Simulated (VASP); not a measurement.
# Gd (Fd-3m) in VASP: single point with PBEsol

Aim: the single point of Gd with PBEsol.

All numbers are computed with VASP 6.6.1; they aren't measurements. Logs are shortened: lines on timing, memory, paths and dates and some standing lists are left out, and cuts for length are marked.

### Step 1. The cell of the first run

The structure is cubic, space group Fd-3m (No. 227). The conventional cell has a = 5.428 Å, b = 5.428 Å, c = 5.428 Å, α = 90.00°, β = 90.00°, γ = 90.00°. Within 3.1 Å of Gd (site symmetry -43m) lie 4 Gd at 2.35 Å.

This isn't the form of Gd at room conditions, which is hcp.

### Step 2. Single point, PBEsol

Contents of INCAR:

```
PREC     = Accurate       # precision mode
ENCUT    = 520            # plane-wave cutoff, eV
EDIFF    = 1E-6           # SCF threshold, eV
ISMEAR   = -1             # smearing method
SIGMA    = 0.13605693000000002 # smearing width, eV
LREAL    = F              # projectors in reciprocal space
LASPH    = T              # aspherical terms in the spheres
NELM     = 60             # most SCF steps
ALGO     = Normal         # electronic algorithm
ISIF     = 2              # what is computed and relaxed
LWAVE    = F              # write WAVECAR
LCHARG   = F              # write CHGCAR
GGA      = PS             # functional
NBANDS   = 25             # bands
```

Contents of KPOINTS:

```
Automatic mesh
0
Gamma
  9 9 9
```

Contents of POSCAR:

```
Gd
1.0
    0.0000000000      2.7139198821      2.7139198821
    2.7139198821      0.0000000000      2.7139198821
    2.7139198821      2.7139198821      0.0000000000
Gd
2
Direct
    0.0000000000      0.0000000000      0.0000000000
    0.2500000000      0.2500000000      0.2500000000
```

Potentials or basis: VASP PAW PBE potentials, release 64 (Gd).

Run with:

```console
> cat potpaw_PBE.64/Gd/POTCAR > POTCAR
> mpirun -np 1 vasp_std > vasp.out
```

OUTCAR:

```text
PREC = Accurate
   ENCUT = 520
   EDIFF = 1E-6
   ISMEAR = -1
   LREAL = F
   LASPH = T
   NELM = 60
   ISIF = 2
   GGA = PS

 ion  position               nearest neighbor table
   1  0.000  0.000  0.000-   2 2.35   2 2.35   2 2.35   2 2.35
   2  0.250  0.250  0.250-   1 2.35   1 2.35   1 2.35   1 2.35

  LATTYP: Found a face centered cubic cell.
 ALAT       =     5.4278397642

  Lattice vectors:

 A1 = (   0.0000000000,   2.7139198821,   2.7139198821)
 A2 = (   2.7139198821,   0.0000000000,   2.7139198821)
 A3 = (   2.7139198821,   2.7139198821,   0.0000000000)

Analysis of symmetry for initial positions (statically):
=====================================================================
 Subroutine PRICEL returns:
 Original cell was already a primitive cell.

 Routine SETGRP: Setting up the symmetry group for a
 face centered cubic supercell.

 Subroutine GETGRP returns: Found 48 space group operations
 (whereof 24 operations were pure point group operations)
 out of a pool of 48 trial point group operations.

The static configuration has the point symmetry T_d .
 The point group associated with its full space group is O_h .

Analysis of symmetry for dynamics (positions and initial velocities):
=====================================================================
 Subroutine PRICEL returns:
 Original cell was already a primitive cell.

 Routine SETGRP: Setting up the symmetry group for a
 face centered cubic supercell.

 Subroutine GETGRP returns: Found 48 space group operations
 (whereof 24 operations were pure point group operations)
 out of a pool of 48 trial point group operations.

The dynamic configuration has the point symmetry T_d .
 The point group associated with its full space group is O_h .

 Subroutine INISYM returns: Found 48 space group operations
 (whereof 24 operations are pure point group operations),
 and found     1 'primitive' translations

----------------------------------------------------------------------------------------

                                     Primitive cell

  volume of cell :      39.9780

  direct lattice vectors                    reciprocal lattice vectors
     0.000000000  2.713919882  2.713919882    -0.184235358  0.184235358  0.184235358
     2.713919882  0.000000000  2.713919882     0.184235358 -0.184235358  0.184235358
     2.713919882  2.713919882  0.000000000     0.184235358  0.184235358 -0.184235358

  length of vectors
     3.838062304  3.838062304  3.838062304     0.319105000  0.319105000  0.319105000

  position of ions in fractional coordinates (direct lattice)
     0.000000000  0.000000000  0.000000000
     0.250000000  0.250000000  0.250000000

  ion indices of the primitive-cell ions
   primitive index   ion index
                 1           1
                 2           2

----------------------------------------------------------------------------------------

 KPOINTS: Automatic mesh

Automatic generation of k-mesh.
 Grid dimensions read from file:
 generate k-points for:    9    9    9

 Generating k-lattice:

  Cartesian coordinates                     Fractional coordinates (reciprocal lattice)
    -0.020470595  0.020470595  0.020470595     0.111111111  0.000000000  0.000000000
     0.020470595 -0.020470595  0.020470595     0.000000000  0.111111111  0.000000000
     0.020470595  0.020470595 -0.020470595     0.000000000  0.000000000  0.111111111

  Length of vectors
     0.035456111  0.035456111  0.035456111

  Shift w.r.t. Gamma in fractional coordinates (k-lattice)
     0.000000000  0.000000000  0.000000000

 Subroutine IBZKPT returns following result:
 ===========================================

 Found     35 irreducible k-points:

 Following reciprocal coordinates:
            Coordinates               Weight
  0.000000  0.000000  0.000000      1.000000
  0.111111  0.000000  0.000000      8.000000
  0.222222  0.000000  0.000000      8.000000
  0.333333  0.000000  0.000000      8.000000
  0.444444  0.000000  0.000000      8.000000
  0.111111  0.111111  0.000000      6.000000
[... 16 lines left out ...]
 -0.333333  0.333333  0.000000     12.000000
  0.444444  0.444444  0.000000      6.000000
 [... further k-points ...]
   k-points           NKPTS =     35   k-points in BZ     NKDIM =     35   number of bands    NBANDS=     25
   number of dos      NEDOS =    301   number of ions     NIONS =      2
   total plane-waves  NPLWV =  27000
   dimension x,y,z NGX =    30 NGY =   30 NGZ =   30
   dimension x,y,z NGXF=    60 NGYF=   60 NGZF=   60
   ions per type =               2
   NGX,Y,Z   is equivalent  to a cutoff of  12.99, 12.99, 12.99 a.u.
   NGXF,Y,Z  is equivalent  to a cutoff of  25.99, 25.99, 25.99 a.u.
 SYSTEM =  unknown system
   PREC   = accura    normal or accurate (medium, high low for compatibility)
   ISTART =      0    job   : 0-new  1-cont  2-samecut
   ICHARG =      2    charge: 1-file 2-atom 10-const
   ISPIN  =      1    spin polarized calculation?
   LNONCOLLINEAR =      F non collinear calculations
   LSORBIT =      F    spin-orbit coupling
   LASPH  =      T    aspherical Exc in radial PAW
   ENCUT  =  520.0 eV  38.22 Ry    6.18 a.u.   7.14  7.14  7.14*2*pi/ulx,y,z
   NELM   =     60;   NELMIN=  2; NELMDL= -5     # of ELM steps
   EDIFF  = 0.1E-05   stopping-criterion for ELM
   LREAL  =      F    real-space projection
   EDIFFG = 0.1E-04   stopping-criterion for IOM
   NSW    =      0    number of steps for IOM
   IBRION =     -1    ionic relax: 0-MD 1-quasi-New 2-CG
   NFREE  =      0    steps in history (QN), initial steepest desc. (CG)
   ISIF   =      2    stress and relaxation
   ISYM   =      2    0-nonsym 1-usesym 2-fastsym
   POTIM  = 0.5000    time-step for ionic-motion
   TEBEG  =    0.0;   TEEND  =   0.0 temperature during run
   PSTRESS=    0.0 pullay stress
   NELECT =      36.0000    total number of electrons
   NUPDOWN=      -1.0000    fix difference up-down
   EMIN   =  10.00;   EMAX   =-10.00  energy-range for DOS
   EFERMI =   0.00;   METHOD = LEGACY
   ISMEAR =    -1;   SIGMA  =   0.14  broadening in eV -4-tet -1-fermi 0-gaus
   EFERMI_NEDOS =   21; number of points for ismear=-14 and -15
   IALGO  =     38    algorithm
   IMIX   =      4    mixing-type and parameters
     AMIX     =   0.40;   BMIX     =  1.00
     AMIX_MAG =   1.60;   BMIX_MAG =  1.00
  volume/ion in A,a.u.               =      19.99       134.89
  Fermi-wavevector in a.u.,A,eV,Ry     =   1.580891  2.987451 34.003911  2.499217
  Thomas-Fermi vector in A             =   2.681050
   LORBIT       =      0    0 simple, 1 ext, 2 COOP (PROOUT), +10 PAW based schemes
   GGA     = PS    functional components
   LHFCALC =     F    Hartree Fock is set to
   AEXX    =    0.0000 exact exchange contribution
   IVDW    =     0    specifies the selected vdW correction
   LEPSILON=     F    determine dielectric tensor
   LRPA    =     F    only Hartree local field effects (RPA)
 non-spin polarized calculation
  energy-cutoff  :      520.00
  volume of cell :       39.98
 maximum number of plane-waves:      1089
 NGX is ok and might be reduce to    30
   NGX = 15   NGY = 15   NGZ = 15

 number of electron      35.9999990 magnetization

 Free energy of the ion-electron system (eV)
  ---------------------------------------------------
  ext. energy  EPLUGINS =         0.00000000
  ---------------------------------------------------
  free energy    TOTEN  =       -10.89501377 eV

  energy without entropy =       -9.97853885  energy(sigma->0) =      -10.43677631

 E-fermi :   4.1502     XC(G=0): -12.3637

 val. band max:        4.1485525344   @ k =  -0.2222   0.2222   0.0000
 cond. band min:       4.1660584000   @ k =  -0.2222   0.2222   0.0000
 fundamental gap:      0.0175058656
 Fermi energy:         4.1502224941

 k-point     1 :       0.0000    0.0000    0.0000
  band No.  band energies     occupation
      1     -39.5094      2.00000
      2     -35.9014      2.00000
      3     -17.9782      2.00000
      4     -17.9782      2.00000
      5     -17.9782      2.00000
      6     -14.2851      2.00000
[... 17 lines left out ...]
     24       4.6834      0.03895
     25       4.6834      0.03895

 k-point     2 :       0.1111    0.0000    0.0000
  band No.  band energies     occupation
      1     -39.4421      2.00000
      2     -36.0029      2.00000
      3     -18.0549      2.00000
      4     -18.0549      2.00000
      5     -17.9877      2.00000
      6     -14.2020      2.00000
[... 17 lines left out ...]
     24       4.7990      0.01685
     25       4.7990      0.01685

 k-point     3 :       0.2222    0.0000    0.0000
  band No.  band energies     occupation
      1     -39.2530      2.00000
      2     -36.2774      2.00000
      3     -18.2317      2.00000
      4     -18.2317      2.00000
      5     -18.0306      2.00000
      6     -13.9507      2.00000
[... 17 lines left out ...]
     24       4.9237      0.00677
     25       4.9237      0.00677

 k-point     4 :       0.3333    0.0000    0.0000
  band No.  band energies     occupation
      1     -38.9892      2.00000
      2     -36.6363      2.00000
      3     -18.4097      2.00000
      4     -18.4097      2.00000
      5     -18.1054      2.00000
      6     -13.6117      2.00000
[... 17 lines left out ...]
     24       5.0496      0.00269
     25       5.0496      0.00269

 k-point     5 :       0.4444    0.0000    0.0000
  band No.  band energies     occupation
      1     -38.7658      2.00000
      2     -36.9205      2.00000
      3     -18.5156      2.00000
      4     -18.5156      2.00000
      5     -18.1652      2.00000
      6     -13.4351      2.00000
[... 17 lines left out ...]
     24       5.2436      0.00065
     25       5.2664      0.00055

 k-point     6 :       0.1111    0.1111    0.0000
  band No.  band energies     occupation
      1     -39.4189      2.00000
      2     -36.0374      2.00000
      3     -18.1541      2.00000
      4     -18.1541      2.00000
      5     -17.8219      2.00000
      6     -14.4089      2.00000
[... 17 lines left out ...]
     24       4.6859      0.03827
     25       5.0881      0.00203
[... 393 lines left out ...]
 k-point    21 :       0.4444    0.3333    0.0000
  band No.  band energies     occupation
      1     -38.4603      2.00000
      2     -37.2825      2.00000
      3     -19.0505      2.00000
      4     -18.9649      2.00000
      5     -16.5512      2.00000
      6     -15.3151      2.00000
[... 17 lines left out ...]
     24       4.8511      0.01152
     25       6.9292      0.00000

 k-point    22 :      -0.4444    0.3333    0.0000
  band No.  band energies     occupation
      1     -38.2223      2.00000
      2     -37.5467      2.00000
      3     -19.2336      2.00000
      4     -18.9433      2.00000
      5     -16.4452      2.00000
      6     -15.2147      2.00000
[... 17 lines left out ...]
     24       4.7874      0.01833
     25       6.1731      0.00000

 k-point    23 :      -0.3333    0.3333    0.0000
  band No.  band energies     occupation
      1     -38.3202      2.00000
      2     -37.4398      2.00000
      3     -19.2952      2.00000
      4     -18.8152      2.00000
      5     -16.6980      2.00000
      6     -14.8333      2.00000
[... 17 lines left out ...]
     24       4.9209      0.00691
     25       5.5355      0.00008

 k-point    24 :       0.4444    0.4444    0.0000
  band No.  band energies     occupation
      1     -38.1925      2.00000
      2     -37.5790      2.00000
      3     -19.0696      2.00000
      4     -19.0696      2.00000
      5     -16.2313      2.00000
      6     -15.6741      2.00000
[... 17 lines left out ...]
     24       4.7597      0.02243
     25       7.1670      0.00000

 [... further k-points ...]

------------------------ aborting loop because EDIFF is reached ----------------------------------------

  FORCE on cell =-STRESS in cart. coord.  units (eV):
  Direction    XX          YY          ZZ          XY          YZ          ZX
  --------------------------------------------------------------------------------------
  -------------------------------------------------------------------------------------
  Total        0.5593628      0.5593628      0.5593628     -0.0000000      0.0000000      0.0000000
  in kB       22.4172895     22.4172895     22.4172895     -0.0000000      0.0000000      0.0000000
  external PRESSURE =      22.4172895 kB  Pullay stress =       0.0000000 kB

 VOLUME and BASIS-vectors are now :
 -----------------------------------------------------------------------------
  energy-cutoff  :      520.00
  volume of cell :       39.98
      direct lattice vectors                 reciprocal lattice vectors
     0.000000000  2.713919882  2.713919882    -0.184235358  0.184235358  0.184235358
     2.713919882  0.000000000  2.713919882     0.184235358 -0.184235358  0.184235358
     2.713919882  2.713919882  0.000000000     0.184235358  0.184235358 -0.184235358

 POSITION                                       TOTAL-FORCE (eV/Angst)
 -----------------------------------------------------------------------------------
      0.00000      0.00000      0.00000         0.000000      0.000000      0.000000
      1.35696      1.35696      1.35696        -0.000000     -0.000000     -0.000000
 -----------------------------------------------------------------------------------
    total drift:                                0.000000     -0.000000      0.000000

  FREE ENERGIE OF THE ION-ELECTRON SYSTEM (eV)
  ---------------------------------------------------
  free  energy   TOTEN  =       -10.8950137674 eV

  energy  without entropy=       -9.9785388453  energy(sigma->0) =      -10.43677631
```

Run time: 85 s. Hardware: 1 thread of Intel Xeon Platinum 8259CL at 2.50GHz (Skylake/Cascade Lake), shared host; peak memory 0.19 GiB.

What came out:

```yaml
Free_energy: -10.8950 eV
Pressure: 2.2 GPa
Band_gap_on_the_k_mesh: zero (bands 18 and 19 overlap by 0.17 eV)
```

Caveat: the highest band is partly filled, so the run has too few bands; the PAW data sets were made with another functional, which shifts forces and pressure a little; spin-orbit coupling is left out, which moves the levels of the heavy elements; the run has no spin polarisation; semilocal functionals describe open f shells poorly, which spoils levels, moments and volumes.
